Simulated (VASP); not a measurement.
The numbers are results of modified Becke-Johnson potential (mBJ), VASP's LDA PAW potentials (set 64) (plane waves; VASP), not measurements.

VASP ran on this input.

**KPOINTS**
```
Automatic mesh
0
Gamma
4 6 6
0 0 0
```

INCAR:
```
# general
SYSTEM  = ZnSe
PREC    = Accurate
ENCUT   = 400
LREAL   = .FALSE.
LASPH   = .TRUE.   # aspherical one-centre terms

# electronic loop
EDIFF   = 1E-6   # SCF stop (eV)
NELM    = 200
ALGO    = Normal   # blocked Davidson
LMAXMIX = 4
LMIXTAU = .TRUE.

# smearing
ISMEAR  = 0   # Gaussian
SIGMA   = 0.05   # width (eV)

# functional
METAGGA = MBJ

# ions
ISIF    = 0

# output
LWAVE   = .FALSE.
LCHARG  = .FALSE.
LORBIT  = 11
```

**POSCAR**
```
ZnSe
1
    5.5062325919     0.0000000000     0.0000000000
    0.0000000000     3.9036703463     0.0000000000
    0.0000000000     0.0000000000     3.9800059004
Zn Se
2 2
Direct
  0.0017830780   0.0000000000   0.0000000000
  0.5017830780   0.5000000000   0.5000000000
  0.2482169220   0.0000000000   0.5000000000
  0.7482169220   0.5000000000   1.0000000000
```

**KPOINTS_OPT**
```
k-points along high-symmetry lines
15
Line-mode
Reciprocal
  0.000000   0.000000   0.000000 ! GAMMA
  0.500000   0.500000   0.000000 ! S

  0.000000   0.000000   0.000000 ! GAMMA
  0.000000   0.000000   0.500000 ! Z

  0.000000   0.000000   0.000000 ! GAMMA
  0.500000   0.000000   0.000000 ! X

  0.000000   0.000000   0.000000 ! GAMMA
  0.000000   0.500000   0.000000 ! Y

  0.000000   0.000000   0.000000 ! GAMMA
  0.500000   0.000000   0.500000 ! U

  0.000000   0.000000   0.000000 ! GAMMA
  0.000000   0.500000   0.500000 ! T

  0.500000   0.500000   0.000000 ! S
  0.500000   0.500000   0.500000 ! R

  0.000000   0.000000   0.500000 ! Z
  0.500000   0.500000   0.500000 ! R
```

POTCAR, in this order: Zn Se (LDA.64 set). Program: vasp_std. Read from the step before: WAVECAR.

What VASP printed:

**OUTCAR**
```
 ion  position               nearest neighbor table
   1  0.002  0.000  0.000-   4 2.40   4 2.40   3 2.41   3 2.41
   2  0.502  0.500  0.500-   3 2.40   3 2.40   4 2.41   4 2.41
   3  0.248  0.000  0.500-   2 2.40   2 2.40   1 2.41   1 2.41
   4  0.748  0.500  0.000-   1 2.40   1 2.40   2 2.41   2 2.41
  LATTYP: Found a simple orthorhombic cell.
 ALAT       =     3.9036703463
 B/A-ratio  =     1.0195548157
 C/A-ratio  =     1.4105270434
 Subroutine PRICEL returns following result:
  LATTYP: Found a body centered orthorhombic cell.
 ALAT       =     3.9036703463
 B/A-ratio  =     1.0195548157
 C/A-ratio  =     1.4105270434
 Subroutine GETGRP returns: Found  4 space group operations
The static configuration has the point symmetry C_2v.
The dynamic configuration has the point symmetry C_2v.
 Subroutine INISYM returns: Found  4 space group operations
 Subroutine IBZKPT returns following result:
 Found     48 irreducible k-points:

 Following reciprocal coordinates:
            Coordinates               Weight
  0.000000  0.000000  0.000000      1.000000
  0.250000  0.000000  0.000000      2.000000
  0.500000  0.000000  0.000000      1.000000
  0.000000  0.166667  0.000000      2.000000
  0.250000  0.166667  0.000000      4.000000
  0.500000  0.166667  0.000000      2.000000
  0.000000  0.333333  0.000000      2.000000
  0.250000  0.333333  0.000000      4.000000
  0.500000  0.333333  0.000000      2.000000
  0.000000  0.500000  0.000000      1.000000
  0.250000  0.500000  0.000000      2.000000
  0.500000  0.500000  0.000000      1.000000
  0.000000  0.000000  0.166667      2.000000
  0.250000  0.000000  0.166667      4.000000
  0.500000  0.000000  0.166667      2.000000
  0.000000  0.166667  0.166667      4.000000
  0.250000  0.166667  0.166667      8.000000
...
```

### OSZICAR
```
       N       E                     dE             d eps       ncg     rms          rms(c)
DAV:   1    -0.910521842816E+02   -0.91052E+02   -0.56757E+00  2460   0.381E+01    0.547E+00
DAV:   2    -0.911713272487E+02   -0.11914E+00   -0.37029E+00  2112   0.198E+01    0.106E+01
DAV:   3    -0.913156645720E+02   -0.14434E+00   -0.22460E-01  2370   0.436E+00    0.114E+01
DAV:   4    -0.911713597420E+02    0.14430E+00   -0.54651E-01  2128   0.596E+00    0.906E+00
DAV:   5    -0.896033332295E+02    0.15680E+01   -0.46211E-01  2112   0.570E+00    0.405E+00
DAV:   6    -0.894893854501E+02    0.11395E+00   -0.35080E-01  2112   0.465E+00    0.378E+00
DAV:   7    -0.890390050319E+02    0.45038E+00   -0.10908E-01  2112   0.259E+00    0.261E+00
DAV:   8    -0.886730838815E+02    0.36592E+00   -0.27705E-02  2130   0.984E-01    0.160E+00
DAV:   9    -0.885023428785E+02    0.17074E+00   -0.36138E-02  2144   0.197E+00    0.601E-01
DAV:  10    -0.885515140798E+02   -0.49171E-01   -0.19668E-02  2128   0.157E+00    0.101E+00
DAV:  11    -0.884754041484E+02    0.76110E-01   -0.12714E-03  2370   0.334E-01    0.634E-01
DAV:  12    -0.884448143307E+02    0.30590E-01   -0.50407E-04  2194   0.321E-01    0.543E-01
DAV:  13    -0.883451263120E+02    0.99688E-01   -0.73150E-04  2226   0.193E-01    0.246E-01
DAV:  14    -0.883242388233E+02    0.20887E-01   -0.27866E-04  2124   0.145E-01    0.211E-01
DAV:  15    -0.882957243760E+02    0.28514E-01   -0.45333E-05  2400   0.552E-02    0.925E-02
DAV:  16    -0.882871053088E+02    0.86191E-02   -0.29243E-05  2238   0.523E-02    0.793E-02
DAV:  17    -0.882781477697E+02    0.89575E-02   -0.46993E-06  2212   0.362E-02    0.492E-02
DAV:  18    -0.882691573317E+02    0.89904E-02   -0.42658E-06  2148   0.181E-02    0.537E-03
DAV:  19    -0.882693815108E+02   -0.22418E-03   -0.35380E-06  1900   0.161E-02    0.141E-02
DAV:  20    -0.882678484239E+02    0.15331E-02   -0.42082E-07  1110   0.716E-03    0.607E-03
DAV:  21    -0.882673620924E+02    0.48633E-03   -0.52350E-08  1074   0.278E-03    0.473E-03
DAV:  22    -0.882658591307E+02    0.15030E-02   -0.17230E-07  1092   0.330E-03    0.744E-04
DAV:  23    -0.882658760033E+02   -0.16873E-04   -0.10338E-07  1086   0.314E-03    0.940E-04
DAV:  24    -0.882657877419E+02    0.88261E-04   -0.77933E-09  1092   0.115E-03    0.470E-04
DAV:  25    -0.882657504177E+02    0.37324E-04   -0.17948E-09  1080   0.537E-04    0.283E-04
DAV:  26    -0.882657531695E+02   -0.27519E-05   -0.91166E-10  1074   0.579E-04    0.154E-04
DAV:  27    -0.882657715751E+02   -0.18406E-04   -0.65959E-10  1074   0.211E-04    0.975E-05
DAV:  28    -0.882658035451E+02   -0.31970E-04   -0.25592E-10  1068   0.130E-04    0.211E-05
DAV:  29    -0.882657982527E+02    0.52924E-05   -0.82119E-11  1074   0.110E-04    0.882E-05
DAV:  30    -0.882658112814E+02   -0.13029E-04   -0.19305E-11  1068   0.617E-05    0.704E-06
DAV:  31    -0.882658107339E+02    0.54744E-06   -0.82807E-12  1074   0.325E-05
   1 F= -.88265811E+02 E0= -.88265811E+02  d E =-.123437E-15
       N       E                     dE             ncg
       N       E                     dE             ncg
       N       E                     dE             ncg
```

OUTCAR:
```
------------------------ aborting loop because EDIFF is reached ----------------------------------------
  volume of cell :       85.55
      direct lattice vectors                 reciprocal lattice vectors
     5.506232592  0.000000000  0.000000000     0.181612379  0.000000000  0.000000000
     0.000000000  3.903670346  0.000000000     0.000000000  0.256169172  0.000000000
     0.000000000  0.000000000  3.980005900     0.000000000  0.000000000  0.251255909
  FREE ENERGIE OF THE ION-ELECTRON SYSTEM (eV)
  ---------------------------------------------------
  free  energy   TOTEN  =       -88.2658107339 eV

  energy  without entropy=      -88.2658107339  energy(sigma->0) =      -88.26581073

     CMBJ =    1.0000

     CMBJA=   -0.0120

     CMBJB=    1.0230

     CMBJE=    0.5000

    CMBJ =    1.2825

 total charge

# of ion       s       p       d       tot
------------------------------------------
    1        0.446   0.437   9.805  10.688
    2        0.446   0.437   9.805  10.688
    3        1.553   2.735   0.035   4.322
    4        1.553   2.735   0.035   4.322
--------------------------------------------------
tot          3.997   6.343  19.680  30.020
```
(Selected blocks of OUTCAR.)

OUTCAR:
```
 val. band max:        2.6514296491   @ k =   0.0000   0.0000   0.0000

 cond. band min:       5.6134968653   @ k =   0.0000   0.0000   0.0000


 Fermi energy:         2.9165289895

 k-point     1 :       0.0000    0.0000    0.0000
  band No.  band energies     occupation
      1     -10.7931      2.00000
      2      -9.6799      2.00000
      3      -3.8502      2.00000
      4      -3.8420      2.00000
      5      -3.8414      2.00000
      6      -3.7435      2.00000
      7      -3.5609      2.00000
      8      -3.5498      2.00000
      9      -3.3385      2.00000
     10      -3.3376      2.00000
     11      -3.2810      2.00000
     12      -3.1591      2.00000
     13      -1.8427      2.00000
     14       0.2599      2.00000
     15       0.4692      2.00000
     16       2.5327      2.00000
     17       2.6332      2.00000
     18       2.6514      2.00000
     19       5.6135      0.00000
     20       6.3167      0.00000
     21       6.9693      0.00000
     22       9.1253      0.00000

 k-point     2 :       0.2500    0.0000    0.0000
  band No.  band energies     occupation
      1     -10.6524      2.00000
      2      -9.8685      2.00000
      3      -3.8458      2.00000
      4      -3.8162      2.00000
      5      -3.8093      2.00000
      6      -3.7747      2.00000
      7      -3.6128      2.00000
      8      -3.6061      2.00000
      9      -3.3507      2.00000
     10      -3.3302      2.00000
     11      -3.3053      2.00000
     12      -3.2894      2.00000
     13      -1.2027      2.00000
     14       0.5354      2.00000
     15       0.7357      2.00000
     16       1.6332      2.00000
     17       2.1032      2.00000
     18       2.2450      2.00000
     19       6.6149      0.00000
     20       6.7468      0.00000
     21       7.3046      0.00000
     22       8.5689      0.00000

 k-point     3 :       0.5000    0.0000    0.0000
  band No.  band energies     occupation
      1     -10.2832      2.00000
...
```

mBJ is a potential without an energy functional, so only the levels count.

The compound is ZnSe in the zinc blende structure. This cell is a bulk model of a (110) film, without surfaces or vacuum, held at an in-plane strain of roughly -1 % along both a and b.
